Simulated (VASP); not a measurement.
# YSi (Pm-3m) in VASP: a series of runs, part 2 of 2

VASP 6.6.1.

### 6 Single point, PBE

This run uses another cell than the first one, of 22.19 Å³/atom.

Input file INCAR:

```
ALGO = Normal ; EDIFF = 1E-6
ENCUT = 500 ; GGA = PE
GGA_COMPAT = False ; ISIF = 2
ISMEAR = 0 ; LASPH = True
LCHARG = True ; LELF = True
LREAL = False ; LVHAR = True
LWAVE = False ; NBANDS = 14
NELM = 120 ; PREC = Accurate
SIGMA = 0.05
```

Input file KPOINTS:

```
k-points
0
Gamma
  10 10 10
```

Input file POSCAR:

```
YSi
1.0
    3.5403574092      0.0000000000      0.0000000000
    0.0000000000      3.5403574092      0.0000000000
    0.0000000000      0.0000000000      3.5403574092
Y Si
1 1
Direct
    0.0000000000      0.0000000000      0.0000000000
    0.5000000000      0.5000000000      0.5000000000
```

Potentials or basis: VASP PAW PBE potentials, release 64 (Y_sv, Si).

Started as:

```sh
$ cat potpaw_PBE.64/Y_sv/POTCAR potpaw_PBE.64/Si/POTCAR > POTCAR
$ mpirun -np 1 vasp_std > vasp.out
```

Wall time 26 s (1 thread of Intel Xeon 8481C, shared host); peak memory 0.19 GiB.

It converged, with:

* Free energy: -12.7098 eV
* Pressure: -0.1 GPa
* Band gap on the k mesh: zero (an odd number of electrons rules out a gap without spin polarisation)

Levels at points of the mesh, in eV from the Fermi level:
```csv
k point,band 4,band 5,band 6,band 7,band 8,band 9,band 10,band 11,band 12,band 13
"(0.00, 0.00, 0.00)",-22.62,-9.53,-0.91,-0.91,1.44,1.44,1.44,3.78,3.78,3.78
"(0.50, 0.00, 0.00)",-22.58,-7.43,-4.89,-0.16,-0.16,0.21,4.30,4.87,5.18,6.74
"(0.50, 0.50, 0.00)",-22.55,-7.23,-2.37,-2.37,-0.83,1.86,1.86,2.84,3.86,5.59
"(0.50, 0.50, 0.50)",-22.88,-5.12,-3.63,-3.63,-3.63,3.60,3.60,3.60,5.74,5.74
```

Caveat: an odd number of electrons without spin polarisation forces a metal; a magnetic or distorted state may lie lower.

### 7 Single point, PBE (22.19 Å³/atom)

This run uses another cell than the first one, of 22.19 Å³/atom.

Input file INCAR:

```
SYSTEM = YSi
PREC = Accurate ; ENCUT = 500
EDIFF = 1E-6 ; ISMEAR = 0
SIGMA = 0.05 ; LREAL = .False.
LASPH = .True. ; NELM = 120
ALGO = Normal ; ISIF = 2
LWAVE = .False. ; LCHARG = .True.
GGA = PE ; LELF = .True.
LVHAR = .True. ; NBANDS = 14
GGA_COMPAT = .False.
```

Input file KPOINTS:

```
Automatic mesh
0
Gamma
  10 10 10
  0 0 0
```

POSCAR is that of step 6.

Potentials or basis: VASP PAW PBE potentials, release 64 (Y_sv, Si).

Started as:

```sh
$ cat potpaw_PBE.64/Y_sv/POTCAR potpaw_PBE.64/Si/POTCAR > POTCAR
$ mpirun -np 1 vasp_std > vasp.out
```

OUTCAR:

```text
SYSTEM = YSi
   PREC = Accurate
   ENCUT = 500
   EDIFF = 1E-6
   ISMEAR = 0
   LREAL = .False.
   LASPH = .True.
   NELM = 120
   ISIF = 2
   GGA = PE

 ion  position               nearest neighbor table
   1  0.000  0.000  0.000-   2 3.07   2 3.07   2 3.07   2 3.07   2 3.07   2 3.07   2 3.07   2 3.07

   2  0.500  0.500  0.500-   1 3.07   1 3.07   1 3.07   1 3.07   1 3.07   1 3.07   1 3.07   1 3.07

  LATTYP: Found a simple cubic cell.
 ALAT       =     3.5403574092

  Lattice vectors:

 A1 = (   3.5403574092,   0.0000000000,   0.0000000000)
 A2 = (   0.0000000000,   3.5403574092,   0.0000000000)
 A3 = (   0.0000000000,   0.0000000000,   3.5403574092)

Analysis of symmetry for initial positions (statically):
=====================================================================
 Subroutine PRICEL returns:
 Original cell was already a primitive cell.

 Routine SETGRP: Setting up the symmetry group for a
 simple cubic supercell.

 Subroutine GETGRP returns: Found 48 space group operations
 (whereof 48 operations were pure point group operations)
 out of a pool of 48 trial point group operations.

The static configuration has the point symmetry O_h .

Analysis of symmetry for dynamics (positions and initial velocities):
=====================================================================
 Subroutine PRICEL returns:
 Original cell was already a primitive cell.

 Routine SETGRP: Setting up the symmetry group for a
 simple cubic supercell.

 Subroutine GETGRP returns: Found 48 space group operations
 (whereof 48 operations were pure point group operations)
 out of a pool of 48 trial point group operations.

The dynamic configuration has the point symmetry O_h .

 Subroutine INISYM returns: Found 48 space group operations
 (whereof 48 operations are pure point group operations),
 and found     1 'primitive' translations

----------------------------------------------------------------------------------------

                                     Primitive cell

  volume of cell :      44.3753

  direct lattice vectors                    reciprocal lattice vectors
     3.540357409  0.000000000  0.000000000     0.282457358  0.000000000  0.000000000
     0.000000000  3.540357409  0.000000000     0.000000000  0.282457358  0.000000000
     0.000000000  0.000000000  3.540357409     0.000000000  0.000000000  0.282457358

  length of vectors
     3.540357409  3.540357409  3.540357409     0.282457358  0.282457358  0.282457358

  position of ions in fractional coordinates (direct lattice)
     0.000000000  0.000000000  0.000000000
     0.500000000  0.500000000  0.500000000

  ion indices of the primitive-cell ions
   primitive index   ion index
                 1           1
                 2           2

----------------------------------------------------------------------------------------

 KPOINTS: Automatic mesh

Automatic generation of k-mesh.
 Grid dimensions read from file:
 generate k-points for:   10   10   10

 Generating k-lattice:

  Cartesian coordinates                     Fractional coordinates (reciprocal lattice)
     0.028245736  0.000000000  0.000000000     0.100000000  0.000000000  0.000000000
[... 40 lines left out ...]
 [... further k-points ...]
   k-points           NKPTS =     56   k-points in BZ     NKDIM =     56   number of bands    NBANDS=     14
   number of dos      NEDOS =    301   number of ions     NIONS =      2
   total plane-waves  NPLWV =  21952
   dimension x,y,z NGX =    28 NGY =   28 NGZ =   28
   dimension x,y,z NGXF=    56 NGYF=   56 NGZF=   56
   ions per type =               1   1
   NGX,Y,Z   is equivalent  to a cutoff of  13.15, 13.15, 13.15 a.u.
   NGXF,Y,Z  is equivalent  to a cutoff of  26.30, 26.30, 26.30 a.u.
 SYSTEM =  YSi
   PREC   = accura    normal or accurate (medium, high low for compatibility)
   ISTART =      0    job   : 0-new  1-cont  2-samecut
   ICHARG =      2    charge: 1-file 2-atom 10-const
   ISPIN  =      1    spin polarized calculation?
   LNONCOLLINEAR =      F non collinear calculations
   LSORBIT =      F    spin-orbit coupling
   LASPH  =      T    aspherical Exc in radial PAW
   ENCUT  =  500.0 eV  36.75 Ry    6.06 a.u.   6.45  6.45  6.45*2*pi/ulx,y,z
   NELM   =    120;   NELMIN=  2; NELMDL= -5     # of ELM steps
   EDIFF  = 0.1E-05   stopping-criterion for ELM
   LREAL  =      F    real-space projection
   EDIFFG = 0.1E-04   stopping-criterion for IOM
   NSW    =      0    number of steps for IOM
   IBRION =     -1    ionic relax: 0-MD 1-quasi-New 2-CG
   NFREE  =      0    steps in history (QN), initial steepest desc. (CG)
   ISIF   =      2    stress and relaxation
   ISYM   =      2    0-nonsym 1-usesym 2-fastsym
   POTIM  = 0.5000    time-step for ionic-motion
   TEBEG  =    0.0;   TEEND  =   0.0 temperature during run
   PSTRESS=    0.0 pullay stress
   NELECT =      15.0000    total number of electrons
   NUPDOWN=      -1.0000    fix difference up-down
   EMIN   =  10.00;   EMAX   =-10.00  energy-range for DOS
   EFERMI =   0.00;   METHOD = LEGACY
   ISMEAR =     0;   SIGMA  =   0.05  broadening in eV -4-tet -1-fermi 0-gaus
   EFERMI_NEDOS =   21; number of points for ismear=-14 and -15
   IALGO  =     38    algorithm
   IMIX   =      4    mixing-type and parameters
     AMIX     =   0.40;   BMIX     =  1.00
     AMIX_MAG =   1.60;   BMIX_MAG =  1.00
  volume/ion in A,a.u.               =      22.19       149.73
  Fermi-wavevector in a.u.,A,eV,Ry     =   1.140402  2.155048 17.694618  1.300518
  Thomas-Fermi vector in A             =   2.277105
   LORBIT       =      0    0 simple, 1 ext, 2 COOP (PROOUT), +10 PAW based schemes
   GGA     = PE    functional components
   LHFCALC =     F    Hartree Fock is set to
   AEXX    =    0.0000 exact exchange contribution
   IVDW    =     0    specifies the selected vdW correction
   LEPSILON=     F    determine dielectric tensor
   LRPA    =     F    only Hartree local field effects (RPA)
 non-spin polarized calculation
 Gauss-broadening in eV      SIGMA  =   0.05
  energy-cutoff  :      500.00
  volume of cell :       44.38
 maximum number of plane-waves:      1141
 NGX is ok and might be reduce to    28
   NGX = 13   NGY = 13   NGZ = 13

 number of electron      15.0000002 magnetization

 Free energy of the ion-electron system (eV)
  ---------------------------------------------------
  ext. energy  EPLUGINS =         0.00000000
  ---------------------------------------------------
  free energy    TOTEN  =       -12.70975175 eV

  energy without entropy =      -12.70565008  energy(sigma->0) =      -12.70770092

 E-fermi :   5.6292     XC(G=0): -10.2972

 val. band max:        5.6246343520   @ k =   0.4000   0.4000   0.1000
 cond. band min:       5.6344343114   @ k =   0.3000   0.1000   0.1000
 fundamental gap:      0.0097999594
 Fermi energy:         5.6291899361

 k-point     1 :       0.0000    0.0000    0.0000
  band No.  band energies     occupation
      1     -37.1297      2.00000
      2     -16.9891      2.00000
      3     -16.9891      2.00000
      4     -16.9891      2.00000
      5      -3.9011      2.00000
      6       4.7148      2.00000
      7       4.7148      2.00000
      8       7.0668      0.00000
      9       7.0668      0.00000
     10       7.0668      0.00000
     11       9.4119      0.00000
     12       9.4119      0.00000
     13       9.4119      0.00000
     14      11.2894      0.00000
[... 377 lines left out ...]
      1     -37.1069      2.00000
      2     -17.2374      2.00000
      3     -17.0003      2.00000
      4     -16.9951      2.00000
      5      -2.6373      2.00000
      6       2.5104      2.00000
      7       4.7765      2.00000
      8       5.6344      0.88208
      9       6.2181      0.00000
     10       8.5415      0.00000
     11       9.0790      0.00000
     12      10.8820      0.00000
     13      11.2126      0.00000
     14      12.4732      0.00000

 [... further k-points ...]

------------------------ aborting loop because EDIFF is reached ----------------------------------------

  FORCE on cell =-STRESS in cart. coord.  units (eV):
  Direction    XX          YY          ZZ          XY          YZ          ZX
  --------------------------------------------------------------------------------------
  -------------------------------------------------------------------------------------
  Total       -0.0257980     -0.0257980     -0.0257980      0.0000000     -0.0000000      0.0000000
  in kB       -0.9314417     -0.9314417     -0.9314417      0.0000000     -0.0000000      0.0000000
  external PRESSURE =      -0.9314417 kB  Pullay stress =       0.0000000 kB

 VOLUME and BASIS-vectors are now :
 -----------------------------------------------------------------------------
  energy-cutoff  :      500.00
  volume of cell :       44.38
      direct lattice vectors                 reciprocal lattice vectors
     3.540357409  0.000000000  0.000000000     0.282457358  0.000000000  0.000000000
     0.000000000  3.540357409  0.000000000     0.000000000  0.282457358  0.000000000
     0.000000000  0.000000000  3.540357409     0.000000000  0.000000000  0.282457358

 POSITION                                       TOTAL-FORCE (eV/Angst)
 -----------------------------------------------------------------------------------
      0.00000      0.00000      0.00000         0.000000      0.000000      0.000000
      1.77018      1.77018      1.77018         0.000000      0.000000      0.000000
 -----------------------------------------------------------------------------------
    total drift:                               -0.000000      0.000000     -0.000000

  FREE ENERGIE OF THE ION-ELECTRON SYSTEM (eV)
  ---------------------------------------------------
  free  energy   TOTEN  =       -12.7097517548 eV

  energy  without entropy=      -12.7056500837  energy(sigma->0) =      -12.70770092
```

OSZICAR:

```text
N       E                     dE             d eps       ncg     rms          rms(c)
DAV:   1     0.351624865370E+02    0.35162E+02   -0.68681E+03  1568   0.941E+02
DAV:   2    -0.116085359249E+02   -0.46771E+02   -0.44184E+02  1970   0.187E+02
DAV:   3    -0.134662565768E+02   -0.18577E+01   -0.18264E+01  2390   0.257E+01
DAV:   4    -0.135093085467E+02   -0.43052E-01   -0.43000E-01  1846   0.396E+00
DAV:   5    -0.135098724933E+02   -0.56395E-03   -0.56392E-03  2322   0.411E-01    0.260E+01
DAV:   6    -0.127541035789E+02    0.75577E+00   -0.95361E-01  1862   0.596E+00    0.187E+01
DAV:   7    -0.127275581857E+02    0.26545E-01   -0.42646E-01  2294   0.393E+00    0.522E+00
DAV:   8    -0.127137000794E+02    0.13858E-01   -0.12241E-01  1736   0.215E+00    0.367E-01
DAV:   9    -0.127114671476E+02    0.22329E-02   -0.20783E-02  1694   0.896E-01    0.292E-01
DAV:  10    -0.127098057546E+02    0.16614E-02   -0.45414E-03  1700   0.480E-01    0.141E-01
DAV:  11    -0.127097574680E+02    0.48287E-04   -0.47673E-04  1832   0.164E-01    0.706E-02
DAV:  12    -0.127097558748E+02    0.15931E-05   -0.29097E-05  2048   0.411E-02    0.259E-02
DAV:  13    -0.127097530027E+02    0.28721E-05   -0.28529E-06  1976   0.132E-02    0.177E-02
DAV:  14    -0.127097517960E+02    0.12067E-05   -0.35879E-06  1934   0.126E-02    0.346E-03
DAV:  15    -0.127097517548E+02    0.41226E-07   -0.24304E-07   904   0.348E-03
   1 F= -.12709752E+02 E0= -.12707701E+02  d E =-.410167E-02
```

Run time: 37 s. Hardware: 1 thread of Intel Xeon 8481C, shared host; peak memory 0.19 GiB.

Results:

```
Free energy            : -12.7098 eV
Pressure               : -0.1 GPa
Band gap on the k mesh : zero (an odd number of electrons rules out a gap without spin polarisation)
```

Caveat: an odd number of electrons without spin polarisation forces a metal; a magnetic or distorted state may lie lower.

### 8 Overview

| level | cell | gap on the mesh (eV) | pressure (GPa) |
| --- | --- | --- | --- |
| PBE | a = 3.517 Å, 2 atoms | none | 1.4 |
| PBE | a = 3.564 Å, 2 atoms | none | -1.5 |
| PBEsol | a = 3.540 Å, 2 atoms | none | -2.8 |
| PBE | a = 3.587 Å, 2 atoms | none | -2.7 |
| PBE | a = 3.540 Å, 2 atoms | none | -0.1 |

Alike in all rows: task single point; potentials or basis VASP PAW PBE potentials, release 64 (Y_sv, Si); no spin polarisation; k mesh 10 × 10 × 10; cutoff (eV) 500; smearing gaussian 0.05 eV.

Caveats: an odd number of electrons without spin polarisation forces a metal; a magnetic or distorted state may lie lower; the PAW data sets were made with another functional, which shifts forces and pressure a little (at least some runs).

Total energies depend on the potentials used, so only differences within one code and one set of settings carry meaning.

The gap in the log of VASP goes by the Fermi energy; the results here count the filled bands.